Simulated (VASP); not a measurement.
Consider the following.

```xyz
4
Lattice="3.6540 0.0000 0.0000 -1.8270 3.1645 0.0000 0.0000 0.0000 6.4761" Properties=species:S:1:pos:R:3 pbc="T T T"
K      0.0000     0.0000     0.0000
K      0.0000     0.0000     3.2380
F      0.0000     2.1096     1.6190
F      1.8270     1.0548     4.8571
```

Calculation: r2SCAN meta-GGA, VASP's PBE PAW potentials (set 64) (plane waves; VASP). Settings: 520 eV cut-off, 8×8×4 Γ-centred mesh, tetrahedra with Blöchl corrections, potentials K_sv F.

### Question
The job: KF (relaxed from the NiAs type structure, space group P6_3/mmc), 4 atoms, r2SCAN, static run, 520 eV, 8×8×4 Γ-centred mesh, then bands along nine high-symmetry lines with 6 k-points each. Roughly how much core time does it take on a busy server core?

### Answer
About 5 core-minutes (one run on a shared machine, a rough figure). The time includes the bands along the lines. The self-consistent part had 30 irreducible k-points, 20 bands, up to 2040 plane waves and 25 electronic steps.

The structure was generated: KF was put into the NiAs type type (P6_3/mmc), which need not be its known phase. It was relaxed first, which changed the volume by -13 %.
